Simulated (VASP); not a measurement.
# CH₃F: convergence, molecular dynamics at constant energy

CH₃F, molecule in box, 5 atoms in the cell. PBE, molecular dynamics; PAW potentials C, F, H (PBE set). VASP 6.6.1.

Wanted: spread of the conserved energy within 0.5 meV/atom.

Ensemble: NVE; Starting temperature (K): 1000; Hydrogen mass (amu): natural.

POSCAR:
```
H3CF
1.0
   12.0000000000      0.0000000000      0.0000000000
    0.0000000000     11.0000000000      0.0000000000
    0.0000000000      0.0000000000     11.0000000000
C F H
1 1 3
Direct
    0.4895500000      0.5010136400      0.4938590900
    0.5849500000      0.4334318200      0.4778227300
    0.4172166700      0.4410318200      0.4878772700
    0.4850416700      0.5703863600      0.4229681800
    0.4921250000      0.5442500000      0.5832136400
```

## Time step (fs)

| Time step (fs) | Spread of the conserved energy (meV/atom) | Time (s) |
|---|---|---|
| 3 | 36012.00 | 56 |
| 2 | 15.12 | 63 |
| 1.5 | 7.54 | 72 |
| 1 | 2.95 | 80 |
| 0.75 | 1.64 | 82 |
| 0.5 | 0.71 | 135 |
| 0.25 (reference) | 0.18 | 167 |

## Question

The rows run from the loosest to the tightest. For each series: choose the loosest value from which every tighter one stays within the tolerance.

## Answer

- Time step (fs): 0.25, the tightest run, since the next looser one is off by more than the tolerance (convergence isn't shown beyond it)

The chosen settings are those of the reference run.

## The input

INCAR:
```
SYSTEM = H3CF
GGA = PE
PREC = Normal
ENCUT = 400
EDIFF = 1E-6
NELMIN = 4
NELM = 60
ALGO = Normal
LREAL = Auto
LASPH = .TRUE.
ISMEAR = 0
SIGMA = 0.05
ISYM = 0
LWAVE = .FALSE.
LCHARG = .FALSE.
IBRION = 0
NSW = 160
POTIM = 0.25
TEBEG = 1000
MDALGO = 1
ANDERSEN_PROB = 0.0
ISIF = 0
RANDOM_SEED = 777786 0 0
NCORE = 4
```

KPOINTS:
```
k-points
0
Gamma
  1 1 1
```

Commands:
```
cat potpaw_PBE.64/C/POTCAR potpaw_PBE.64/F/POTCAR potpaw_PBE.64/H/POTCAR > POTCAR
mpirun -np 4 vasp_gam > vasp.out
```

Limits: 40 fs of 5 atoms are too short for converged averages; so short a run can't show a slow drift of the energy.

The chosen input took VASP 6.6.1 167 s on 4 cores (Intel Xeon 6975P-C (Granite Rapids)), a shared host.

## An input that fails: time step far too long

It runs to its end, but against the unchanged starting input it is off by 80455.29 meV/atom in the spread of the conserved energy.

Changes against the starting input:
```
- NSW = 80
- POTIM = 0.5
+ NSW = 20
+ POTIM = 5
```
